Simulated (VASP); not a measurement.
# PmP: structure and properties in VASP

Aim: relax PmP, then compute properties on the relaxed cell. The steps: rough relaxation of the start cell, relaxing cell and atoms (r2SCAN + D4 + U), density, ELF and potential (r2SCAN + D4 + U), band structure (r2SCAN + D4 + U), total and projected DOS (r2SCAN + D4 + U) and elastic constants (r2SCAN + D4 + U). The cell is invented: it takes the structure of a Materials Project entry for PmN (space group 225 there), with some of its atoms replaced by other elements, volume scaled by an estimate. It may not be a known or stable phase.

Method: r2SCAN with D4, DFT+U (Pm f 4 eV), spin-polarised from a ferromagnetic start (one magnetic atom a cell); plane waves and PAW (Pm, P), in the first sound run; inputs show where later runs differ, in VASP 6.6.1.

## Step 1: The structure

Before any relaxation, the start is as follows. It takes space group Fm-3m (No. 225, cubic). The conventional cell has a = 5.667 Å, b = 5.667 Å, c = 5.667 Å, α = 90.00°, β = 90.00°, γ = 90.00°. Pm has 6 P at 2.83 Å nearest. Nearest to P lie 6 Pm at 2.83 Å. It derives from PmN. it takes the structure of a Materials Project entry for PmN (space group 225 there), with some of its atoms replaced by other elements, volume scaled by an estimate. Farther neighbours are not listed.

Structure file:

```xyz
2
Lattice="0.0000 2.8336 2.8336 2.8336 0.0000 2.8336 2.8336 2.8336 0.0000" Properties=species:S:1:pos:R:3 pbc="T T T"
Pm    0.0000    0.0000    0.0000
P     2.8336    2.8336    2.8336
```

## Step 2: Rough relaxation of the start cell

The start is only an estimate, so a cheap relaxation brings it near a minimum before any careful run. r2SCAN adds the kinetic-energy density, costs more than a GGA and is run with LASPH. A dispersion term adds the long-range attraction that semilocal functionals lack. D4 lets the coefficients depend on atomic charges too. A Hubbard U penalises fractional filling of the localised shell, which semilocal functionals favour.

INCAR

```
SYSTEM = PmP
PREC = Normal
ENCUT = 450
EDIFF = 1E-05
NELM = 60
ISMEAR = -1
SIGMA = 0.05
LREAL = .FALSE.
ALGO = Normal
METAGGA = R2SCAN
IVDW = 13
VDW_S6 = 1
VDW_S8 = 0.6018749
VDW_A1 = 0.51559235
VDW_A2 = 5.77342911
LASPH = .TRUE.
NBANDS = 17
ISPIN = 2
MAGMOM = 4 0
LDAU = .TRUE.
LDAUTYPE = 2
LDAUL = 3 -1
LDAUU = 4 0
LDAUJ = 0 0
LDAUPRINT = 1
LMAXMIX = 6
AMIX = 0.2
BMIX = 1E-04
AMIX_MAG = 0.8
BMIX_MAG = 1E-04
LORBIT = 11
LWAVE = .FALSE.
LCHARG = .FALSE.
IBRION = 2
NSW = 40
ISIF = 3
EDIFFG = -0.04
```

POSCAR

```
PmP
1.0
    0.0000000000      2.8335620000      2.8335620000
    2.8335620000      0.0000000000      2.8335620000
    2.8335620000      2.8335620000      0.0000000000
Pm P
1 1
Direct
    0.0000000000      0.0000000000      0.0000000000
    0.5000000000      0.5000000000      0.5000000000
```

KPOINTS

```
Automatic mesh
0
Gamma
5 5 5
0 0 0
```

PAW data sets: Pm and P (PBE family, release 64).

Command:

```sh
mpirun -np 1 vasp_std
```

Log:

```text
[banner, memory and clock lines left out]
running    1 mpi-ranks, on    1 nodes
 distrk:  each k-point on    1 cores,    1 groups
 distr:  one band on    1 cores,    1 groups

 POSCAR found type information on POSCAR PmP
 POSCAR found :  2 types and       2 ions
|                                                                             |
|               ----> ADVICE to this user running VASP <----                  |
|                                                                             |
|     You enforced a specific xc type in the INCAR file but a different       |
|     [... a line on the potential file left out ...]
|     I HOPE YOU KNOW WHAT YOU ARE DOING!                                     |
|                                                                             |

 LDA part: xc-table for (None), standard interpolation
 POSCAR, INCAR and KPOINTS ok, starting setup
 FFT: planning ... GRIDC
 FFT: planning ... GRID_SOFT
 FFT: planning ... GRID
 WAVECAR not read
 entering main loop
       N       E                     dE             d eps       ncg     rms          rms(c)
DAV:   1     0.125092518783E+03    0.12509E+03   -0.78563E+03   680   0.158E+03
DAV:   2    -0.298216200135E+02   -0.15491E+03   -0.14589E+03   827   0.263E+02
DAV:   3    -0.479072663924E+02   -0.18086E+02   -0.17373E+02  1032   0.115E+02
DAV:   4    -0.487649921302E+02   -0.85773E+00   -0.81327E+00  1191   0.208E+01
DAV:   5    -0.488033668023E+02   -0.38375E-01   -0.35895E-01   935   0.313E+00    0.418E+01
DAV:   6    -0.538481718235E+02   -0.50448E+01   -0.18458E+02  1054   0.110E+02    0.559E+01
DAV:   7    -0.413760872520E+02    0.12472E+02   -0.93696E+01  1014   0.681E+01    0.386E+01
DAV:   8    -0.400075362367E+02    0.13686E+01   -0.40778E+01  1139   0.226E+01    0.432E+01
DAV:   9    -0.394633908502E+02    0.54415E+00   -0.72194E-01   967   0.931E+00    0.418E+01
DAV:  10    -0.392273337986E+02    0.23606E+00   -0.66350E+01  1069   0.288E+01    0.286E+01
DAV:  11    -0.324887564631E+02    0.67386E+01   -0.43507E+00  1036   0.435E+01    0.326E+01
DAV:  12    -0.262531131383E+01    0.29863E+02   -0.18287E+01  1047   0.644E+01    0.257E+01
DAV:  13    -0.607723157777E+01   -0.34519E+01   -0.84094E-01  1021   0.941E+00    0.223E+01
DAV:  14    -0.143293519813E+02   -0.82521E+01   -0.92605E-01   995   0.134E+01    0.194E+01
DAV:  15    -0.280902766844E+02   -0.13761E+02   -0.64136E+00  1109   0.347E+01    0.138E+01
DAV:  16    -0.309386729723E+02   -0.28484E+01   -0.50951E-01  1052   0.679E+00    0.155E+01
DAV:  17    -0.353898726013E+02   -0.44512E+01   -0.18890E+00  1129   0.270E+01    0.124E+01
DAV:  18    -0.358349402940E+02   -0.44507E+00   -0.31878E-01  1144   0.730E+00    0.186E+01
DAV:  19    -0.334952678696E+02    0.23397E+01   -0.33129E-01  1186   0.756E+00    0.267E+01
DAV:  20    -0.401089752556E+02   -0.66137E+01   -0.98948E-01  1048   0.121E+01    0.854E+00
DAV:  21    -0.435884188317E+02   -0.34794E+01   -0.11353E+00  1152   0.104E+01    0.852E+00
DAV:  22    -0.448118181338E+02   -0.12234E+01   -0.59611E-01  1178   0.559E+00    0.128E+01
DAV:  23    -0.445419453346E+02    0.26987E+00   -0.18092E+00  1088   0.149E+01    0.149E+01
DAV:  24    -0.440808266512E+02    0.46112E+00   -0.33930E-01  1121   0.565E+00    0.119E+01
DAV:  25    -0.443191967616E+02   -0.23837E+00   -0.45606E-02  1006   0.203E+00    0.133E+01
DAV:  26    -0.443637433451E+02   -0.44547E-01   -0.17838E-01  1129   0.282E+00    0.108E+01
DAV:  27    -0.446313321428E+02   -0.26759E+00   -0.19347E-01  1168   0.369E+00    0.815E+00
DAV:  28    -0.448020433831E+02   -0.17071E+00   -0.33718E-02  1160   0.150E+00    0.754E+00
DAV:  29    -0.450514800814E+02   -0.24944E+00   -0.15271E-01  1081   0.292E+00    0.506E+00
DAV:  30    -0.450628722016E+02   -0.11392E-01   -0.60181E-02  1208   0.228E+00    0.357E+00
[...]
DAV:  35    -0.450370883297E+02    0.13393E-02   -0.46702E-04  1071   0.254E-01    0.219E+00
DAV:  36    -0.450371990328E+02   -0.11070E-03   -0.11542E-04  1108   0.160E-01    0.215E+00
DAV:  37    -0.450227768447E+02    0.14422E-01   -0.11386E-02   929   0.137E+00    0.150E+00
DAV:  38    -0.450115012893E+02    0.11276E-01   -0.14273E-02  1013   0.165E+00    0.121E+00
DAV:  39    -0.450069733545E+02    0.45279E-02   -0.62653E-03  1071   0.113E+00    0.105E+00
DAV:  40    -0.450045579668E+02    0.24154E-02   -0.34256E-03  1075   0.847E-01    0.849E-01
DAV:  41    -0.450041920280E+02    0.36594E-03   -0.12931E-03  1085   0.495E-01    0.654E-01
DAV:  42    -0.450042684449E+02   -0.76417E-04   -0.31173E-03   985   0.843E-01    0.371E-01
DAV:  43    -0.450042950874E+02   -0.26643E-04   -0.11976E-03  1193   0.449E-01    0.249E-01
DAV:  44    -0.450044432214E+02   -0.14813E-03   -0.11076E-03  1012   0.456E-01    0.744E-02
DAV:  45    -0.450044814485E+02   -0.38227E-04   -0.79263E-05   987   0.826E-02    0.106E-01
DAV:  46    -0.450044803936E+02    0.10549E-05   -0.51940E-06   657   0.382E-02
   1 F= -.45249974E+02 E0= -.45247858E+02  d E =-.452500E+02  mag=     2.0324
 curvature:   0.00 expect dE= 0.000E+00 dE for cont linesearch  0.000E+00
 trial: gam= 0.00000 g(F)=  0.226E-60 g(S)=  0.439E+00 ort = 0.000E+00 (trialstep = 0.100E+01)
 search vector abs. value=  0.439E+00
 bond charge predicted
       N       E                     dE             d eps       ncg     rms          rms(c)
DAV:   1    -0.730585280682E+02   -0.28054E+02   -0.27796E+02   800   0.165E+02    0.590E+01
DAV:   2    -0.839318893389E+02   -0.10873E+02   -0.11081E+03  1235   0.200E+02    0.461E+01
DAV:   3    -0.458181252320E+02    0.38114E+02   -0.66526E+01  1004   0.587E+01    0.278E+01
DAV:   4    -0.470677045457E+02   -0.12496E+01   -0.93890E+00  1119   0.273E+01    0.232E+01
DAV:   5    -0.472573904857E+02   -0.18969E+00   -0.17485E+00  1090   0.109E+01    0.195E+01
DAV:   6    -0.441908387737E+02    0.30666E+01   -0.67304E+00  1146   0.337E+01    0.810E+00
DAV:   7    -0.443411611382E+02   -0.15032E+00   -0.25102E+00  1049   0.979E+00    0.442E+00
DAV:   8    -0.445489472794E+02   -0.20779E+00   -0.80341E-01  1054   0.504E+00    0.438E+00
DAV:   9    -0.448610603370E+02   -0.31211E+00   -0.89268E-01  1035   0.967E+00    0.401E+00
DAV:  10    -0.449404566740E+02   -0.79396E-01   -0.67879E-02  1257   0.246E+00    0.441E+00
DAV:  11    -0.449778369230E+02   -0.37380E-01   -0.29698E-02  1154   0.127E+00    0.368E+00
DAV:  12    -0.449631199339E+02    0.14717E-01   -0.12340E-01  1045   0.299E+00    0.205E+00
DAV:  13    -0.449849140815E+02   -0.21794E-01   -0.73328E-03  1158   0.682E-01    0.168E+00
DAV:  14    -0.450183920737E+02   -0.33478E-01   -0.48561E-02  1084   0.141E+00    0.104E+00
DAV:  15    -0.450208861729E+02   -0.24941E-02   -0.55773E-03  1097   0.567E-01    0.949E-01
DAV:  16    -0.450204914429E+02    0.39473E-03   -0.24584E-04   863   0.114E-01    0.857E-01
DAV:  17    -0.450204838041E+02    0.76387E-05   -0.27073E-03  1086   0.361E-01    0.600E-01
DAV:  18    -0.450211711419E+02   -0.68734E-03   -0.42685E-04  1132   0.176E-01    0.464E-01
DAV:  19    -0.450215739695E+02   -0.40283E-03   -0.45637E-04   887   0.111E-01    0.290E-01
DAV:  20    -0.450220490770E+02   -0.47511E-03   -0.70849E-04   900   0.138E-01    0.118E-01
DAV:  21    -0.450222117091E+02   -0.16263E-03   -0.21356E-04   854   0.822E-02    0.708E-02
DAV:  22    -0.450222725862E+02   -0.60877E-04   -0.42811E-05   848   0.611E-02    0.489E-02
DAV:  23    -0.450222930888E+02   -0.20503E-04   -0.19130E-05   778   0.560E-02    0.224E-02
DAV:  24    -0.450222988576E+02   -0.57688E-05   -0.48513E-05   880   0.530E-02
   2 F= -.45230363E+02 E0= -.45192691E+02  d E =0.196107E-01  mag=     4.0461
[...]
3 F= -.45290306E+02 E0= -.45253087E+02  d E =-.403323E-01  mag=     4.0414
 curvature:  -0.25 expect dE=-0.318E-02 dE for cont linesearch -0.318E-02
 ZBRENT: interpolating
 opt :   0.5348  next Energy=   -45.294583 (dE=-0.446E-01)
 bond charge predicted
       N       E                     dE             d eps       ncg     rms          rms(c)
DAV:   1    -0.453900211291E+02   -0.32847E+00   -0.29228E+00   869   0.170E+01    0.851E+00
DAV:   2    -0.450885609223E+02    0.30146E+00   -0.59447E+00   994   0.232E+01    0.649E+00
DAV:   3    -0.451094369116E+02   -0.20876E-01   -0.27159E-01  1005   0.800E+00    0.316E+00
DAV:   4    -0.450749688152E+02    0.34468E-01   -0.15124E-01  1033   0.403E+00    0.985E-01
DAV:   5    -0.450736138921E+02    0.13549E-02   -0.79620E-02  1082   0.256E+00    0.734E-01
DAV:   6    -0.450702419003E+02    0.33720E-02   -0.90306E-03  1061   0.882E-01    0.290E-01
DAV:   7    -0.450699496180E+02    0.29228E-03   -0.30316E-03  1283   0.355E-01    0.131E-01
DAV:   8    -0.450698818784E+02    0.67740E-04   -0.25818E-04   998   0.211E-01    0.769E-02
DAV:   9    -0.450699483860E+02   -0.66508E-04   -0.53893E-04  1110   0.205E-01    0.740E-02
DAV:  10    -0.450699461560E+02    0.22300E-05   -0.64080E-05   988   0.831E-02
   4 F= -.45294454E+02 E0= -.45256671E+02  d E =-.444802E-01  mag=     4.0404
 curvature:  -0.33 expect dE=-0.100E-05 dE for cont linesearch -0.100E-05
 trial: gam=-0.00262 g(F)=  0.813E-58 g(S)=  0.302E-05 ort = 0.115E-02 (trialstep = 0.907E+00)
 search vector abs. value=  0.121E-09
 reached required accuracy - stopping structural energy minimisation
```

Wall time 5.9 min (1 MPI rank of AMD EPYC 7R43, shared host); peak memory 0.14 GiB.

The logs omit lines about the potential files and the build; timing stands in the text.

(Continued in part 2 of 6.)

[Lines on the potential files, build, host, timing and source positions are cut from VASP's logs without a mark.]

[Logs are printed without paths, hosts, clocks, repeated set-up lines and the standing remarks that a program may print on its own settings, such as how far it seeks lower states.]

[Hosts, paths, dates, database ids (printed as entryN), source tags and the programs' standing remarks are cut or masked in the printed files.]

[A measured line is paired with the nearest computed mode of its activity, which favours agreement.]

[In band tables of VASP the shares of atoms and orbitals are scaled to a sum of 1 inside the atoms' spheres.]
